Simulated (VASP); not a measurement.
OSZICAR of a VASP run on ZnF₂ (rutile):

**OSZICAR**
```
       N       E                     dE             d eps       ncg     rms          rms(c)
DAV:   1     0.623961194677E+03    0.62396E+03   -0.27756E+04  1876   0.228E+03
DAV:   2     0.577142158534E+02   -0.56625E+03   -0.54455E+03  2045   0.543E+02
DAV:   3    -0.108525459379E+02   -0.68567E+02   -0.68179E+02  2161   0.198E+02
DAV:   4    -0.124070000610E+02   -0.15545E+01   -0.15528E+01  2112   0.324E+01
DAV:   5    -0.124210006953E+02   -0.14001E-01   -0.13999E-01  2154   0.303E+00    0.142E+01
DAV:   6    -0.964025845014E+01    0.27807E+01   -0.84324E+00  3002   0.478E+01    0.860E+00
DAV:   7    -0.976343867997E+01   -0.12318E+00   -0.22548E+00  1895   0.108E+01    0.537E+00
DAV:   8    -0.979486294448E+01   -0.31424E-01   -0.75871E-01  2950   0.186E+01    0.198E+00
DAV:   9    -0.972499522980E+01    0.69868E-01   -0.25813E-01  3260   0.158E+01    0.223E-01
DAV:  10    -0.973052499305E+01   -0.55298E-02   -0.61327E-02  2651   0.262E+00    0.256E-01
DAV:  11    -0.972985260968E+01    0.67238E-03   -0.47515E-03  2865   0.144E+00    0.853E-02
DAV:  12    -0.972997768316E+01   -0.12507E-03   -0.15618E-03  1944   0.294E-01    0.333E-02
DAV:  13    -0.972995490809E+01    0.22775E-04   -0.67206E-05  2654   0.145E-01    0.842E-03
DAV:  14    -0.972995497441E+01   -0.66327E-07   -0.11334E-05  2344   0.114E-01    0.682E-03
DAV:  15    -0.972995463869E+01    0.33572E-06   -0.76922E-06  2694   0.517E-02    0.274E-03
DAV:  16    -0.972995460393E+01    0.34758E-07   -0.77282E-07  2243   0.955E-03
   1 F= -.97299546E+01 E0= -.97299546E+01  d E =0.000000E+00
```

Problem. Which electronic solver shows in the log?

Solution. It is blocked Davidson (ALGO = Normal, or the opening steps of other solvers). The INCAR had ALGO = Normal.

Problem. Can the final energy be trusted as converged?

Solution. The run converged. It stopped with EDIFF = 1E-7, NELM = 100 (optB86b-vdW, plane waves, VASP's PBE PAW potentials (set 64)).

The compound is ZnF2 in the rutile structure. It was relaxed first.
